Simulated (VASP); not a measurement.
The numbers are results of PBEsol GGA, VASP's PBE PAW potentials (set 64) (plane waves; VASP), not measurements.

The input files of a VASP run:

**INCAR**
```
ALGO  =  Normal
LMAXMIX  =  4   # l cut-off of mixed one-centre charges
PREC  =  Accurate
LWAVE  =  .FALSE.
GGA  =  PS
LASPH  =  .TRUE.   # aspherical one-centre terms
NELM  =  100   # most electronic steps
EDIFF  =  1E-6   # SCF stop (eV)
EDIFFG  =  -0.01
ENCUT  =  400
LREAL  =  .FALSE.
LCHARG  =  .FALSE.
SYSTEM  =  Sb
ISIF  =  4   # ions and shape, fixed volume
ISMEAR  =  1
SIGMA  =  0.1   # width (eV)
IBRION  =  2
NSW  =  60
```

**POSCAR**
```
Sb
1.0
  4.8151010000   0.0000000000   0.0000000000
 -2.4075510000   4.1700000000   0.0000000000
  0.0000000000   0.0000000000  16.0000000000
Sb
2
Direct
  0.0000000000   0.0000000000   0.5000000000
  0.6666670000   0.3333330000   0.5000000000
```

**KPOINTS**
```
K-points
0
Gamma
 8 8 1
```

POTCAR, in this order: Sb (PBE.64 set). Program: vasp_std.

Output of the run:

File OSZICAR:
```
       N       E                     dE             d eps       ncg     rms          rms(c)
DAV:   1     0.479197572657E+02    0.47920E+02   -0.25372E+03   180   0.579E+02
DAV:   2    -0.361890502617E+01   -0.51539E+02   -0.49050E+02   264   0.914E+01
DAV:   3    -0.748758979739E+01   -0.38687E+01   -0.36065E+01   209   0.335E+01
DAV:   4    -0.759350079598E+01   -0.10591E+00   -0.10583E+00   265   0.664E+00
DAV:   5    -0.759433939646E+01   -0.83860E-03   -0.83860E-03   278   0.683E-01    0.289E+00
DAV:   6    -0.755714279023E+01    0.37197E-01   -0.23288E-02   222   0.791E-01    0.176E+00
DAV:   7    -0.753758157999E+01    0.19561E-01   -0.50633E-02   193   0.118E+00    0.957E-02
DAV:   8    -0.753748406343E+01    0.97517E-04   -0.14632E-03   226   0.294E-01    0.241E-02
DAV:   9    -0.753735822275E+01    0.12584E-03   -0.13828E-04   261   0.764E-02    0.160E-02
DAV:  10    -0.753723659281E+01    0.12163E-03   -0.28585E-04   203   0.756E-02    0.988E-03
DAV:  11    -0.753741284912E+01   -0.17626E-03   -0.38984E-05   198   0.366E-02    0.585E-03
DAV:  12    -0.753745705613E+01   -0.44207E-04   -0.14471E-05   234   0.211E-02    0.539E-03
DAV:  13    -0.753749096415E+01   -0.33908E-04   -0.56684E-06   263   0.112E-02    0.553E-03
DAV:  14    -0.753754869046E+01   -0.57726E-04   -0.33069E-06   230   0.730E-03    0.211E-03
DAV:  15    -0.753758889951E+01   -0.40209E-04   -0.37321E-06   191   0.569E-03    0.476E-04
DAV:  16    -0.753759750049E+01   -0.86010E-05   -0.54326E-07   206   0.261E-03    0.175E-04
DAV:  17    -0.753760074884E+01   -0.32484E-05   -0.25326E-07   180   0.137E-03    0.110E-04
DAV:  18    -0.753760086155E+01   -0.11271E-06   -0.56654E-09   178   0.214E-04
   1 F= -.75376009E+01 E0= -.75359727E+01  d E =-.753760E+01
       N       E                     dE             d eps       ncg     rms          rms(c)
DAV:   1    -0.770693356677E+01   -0.16933E+00   -0.47747E+00   181   0.118E+01    0.100E+00
DAV:   2    -0.765035526385E+01    0.56578E-01   -0.10497E-01   181   0.234E+00    0.591E-01
DAV:   3    -0.760000753478E+01    0.50348E-01   -0.81192E-02   191   0.147E+00    0.103E-01
DAV:   4    -0.759945184356E+01    0.55569E-03   -0.22819E-03   242   0.336E-01    0.943E-02
DAV:   5    -0.760066588642E+01   -0.12140E-02   -0.16876E-03   198   0.261E-01    0.508E-02
DAV:   6    -0.760121211658E+01   -0.54623E-03   -0.21973E-04   196   0.940E-02    0.401E-02
DAV:   7    -0.760178911370E+01   -0.57700E-03   -0.73695E-04   188   0.118E-01    0.283E-02
DAV:   8    -0.760184960267E+01   -0.60489E-04   -0.11912E-04   221   0.457E-02    0.601E-03
DAV:   9    -0.760183586153E+01    0.13741E-04   -0.10923E-05   242   0.174E-02    0.135E-02
DAV:  10    -0.760183271013E+01    0.31514E-05   -0.74708E-06   213   0.123E-02    0.944E-03
DAV:  11    -0.760184347648E+01   -0.10766E-04   -0.14728E-06   196   0.497E-03    0.101E-03
DAV:  12    -0.760184807831E+01   -0.46018E-05   -0.57298E-07   197   0.270E-03    0.219E-03
DAV:  13    -0.760184937202E+01   -0.12937E-05   -0.13355E-07   181   0.114E-03    0.985E-05
DAV:  14    -0.760184951915E+01   -0.14713E-06   -0.14005E-08   135   0.389E-04
   2 F= -.76018495E+01 E0= -.76000302E+01  d E =-.642487E-01
       N       E                     dE             d eps       ncg     rms          rms(c)
DAV:   1    -0.762079544275E+01   -0.18946E-01   -0.61953E-01   181   0.424E+00    0.366E-01
DAV:   2    -0.761323566955E+01    0.75598E-02   -0.12893E-02   181   0.844E-01    0.211E-01
DAV:   3    -0.760623672118E+01    0.69989E-02   -0.95070E-03   199   0.506E-01    0.396E-02
DAV:   4    -0.760601400808E+01    0.22271E-03   -0.42712E-04   228   0.129E-01    0.323E-02
DAV:   5    -0.760642637335E+01   -0.41237E-03   -0.23081E-04   180   0.922E-02    0.151E-02
DAV:   6    -0.760665346211E+01   -0.22709E-03   -0.63322E-05   205   0.398E-02    0.100E-02
DAV:   7    -0.760684308220E+01   -0.18962E-03   -0.98146E-05   189   0.402E-02    0.835E-03
DAV:   8    -0.760688266162E+01   -0.39579E-04   -0.30870E-05   232   0.208E-02    0.283E-03
DAV:   9    -0.760688291097E+01   -0.24935E-06   -0.88135E-07   233   0.483E-03
   3 F= -.76068829E+01 E0= -.76050185E+01  d E =-.692820E-01
       N       E                     dE             d eps       ncg     rms          rms(c)
DAV:   1    -0.760697645075E+01   -0.93789E-04   -0.35779E-03   189   0.322E-01    0.290E-02
DAV:   2    -0.760693674721E+01    0.39704E-04   -0.73116E-05   180   0.643E-02    0.163E-02
DAV:   3    -0.760689653323E+01    0.40214E-04   -0.50415E-05   190   0.367E-02    0.327E-03
DAV:   4    -0.760688853147E+01    0.80018E-05   -0.41726E-06   236   0.116E-02    0.239E-03
DAV:   5    -0.760688484601E+01    0.36855E-05   -0.11134E-06   179   0.642E-03    0.103E-03
DAV:   6    -0.760688881858E+01   -0.39726E-05   -0.43525E-07   135   0.289E-03    0.650E-04
DAV:   7    -0.760689412273E+01   -0.53041E-05   -0.85824E-07   202   0.306E-03    0.671E-04
DAV:   8    -0.760689663647E+01   -0.25137E-05   -0.57671E-07   228   0.244E-03    0.409E-04
DAV:   9    -0.760689672228E+01   -0.85805E-07   -0.26524E-09   138   0.296E-04
   4 F= -.76068967E+01 E0= -.76050320E+01  d E =-.692959E-01
```

OUTCAR:
```
------------------------ aborting loop because EDIFF is reached ----------------------------------------
  FORCE on cell =-STRESS in cart. coord.  units (eV):
  Direction    XX          YY          ZZ          XY          YZ          ZX
  --------------------------------------------------------------------------------------
  Total       -0.0160061     -0.0160061     -0.0037677      0.0000000      0.0000000      0.0000000
  in kB       -0.0798243     -0.0798243     -0.0187897      0.0000000      0.0000000      0.0000000
  external PRESSURE =      -0.0594794 kB  Pullay stress =       0.0000000 kB
  volume of cell :      321.26
      direct lattice vectors                 reciprocal lattice vectors
     4.954404734 -0.000000049 -0.000000000     0.201840596  0.116532741  0.000000000
    -2.477202924  4.290640639 -0.000000000     0.000000002  0.233065430  0.000000000
    -0.000000000  0.000000000 15.112900302     0.000000000  0.000000000  0.066168636
 POSITION                                       TOTAL-FORCE (eV/Angst)
 -----------------------------------------------------------------------------------
      0.00000     -0.00000      7.55645        -0.000000      0.000000      0.000000
      2.47720      1.43021      7.55645         0.000000      0.000000      0.000000
 -----------------------------------------------------------------------------------
    total drift:                               -0.000417      0.000241      0.000000
  FREE ENERGIE OF THE ION-ELECTRON SYSTEM (eV)
  ---------------------------------------------------
  free  energy   TOTEN  =        -7.6068967223 eV

  energy  without entropy=       -7.6013026704  energy(sigma->0) =       -7.60503204

 reached required accuracy - stopping structural energy minimisation
```
(Selected blocks of OUTCAR.)

File CONTCAR:
```
Sb
   1.00000000000000
     4.9544047344788398   -0.0000000486284008   -0.0000000000000000
    -2.4772029238181501    4.2906406391022678   -0.0000000000000000
    -0.0000000000000000    0.0000000000000000   15.1129003015089882
  Sb
     2
Direct
     0.0000000000000000    0.0000000000000000    0.5000000000000000
     0.6666669999999968    0.3333330000000032    0.5000000000000000
```

The cell holds a wide vacuum, so values per volume refer to the whole cell.

The cell is a hypothetical flat honeycomb sheet of Sb with vacuum, built from a generated structure. Symmetry holds it flat, so the zero forces don't show that it is stable: a free-standing honeycomb sheet of Sb buckles. As the cell volume is fixed, the sheet widens in plane while the vacuum shrinks, so the change in c is no property of the sheet.
